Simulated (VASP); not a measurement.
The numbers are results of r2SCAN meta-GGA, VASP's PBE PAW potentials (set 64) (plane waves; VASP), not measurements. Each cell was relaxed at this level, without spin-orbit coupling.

Problem. Which of these comes out without a gap?
(A) RuSi, P2_13 (198)
(B) Li2S, Fm-3m (225)
(C) Re, P6_3/mmc (194)
(D) SiC, P6_3mc (186)

Solution. C, Re, P6_3/mmc (194). The others have gaps of 3.86 eV (Li2S, Fm-3m (225)), 2.61 eV (SiC, P6_3mc (186)), 0.31 eV (RuSi, P2_13 (198)).
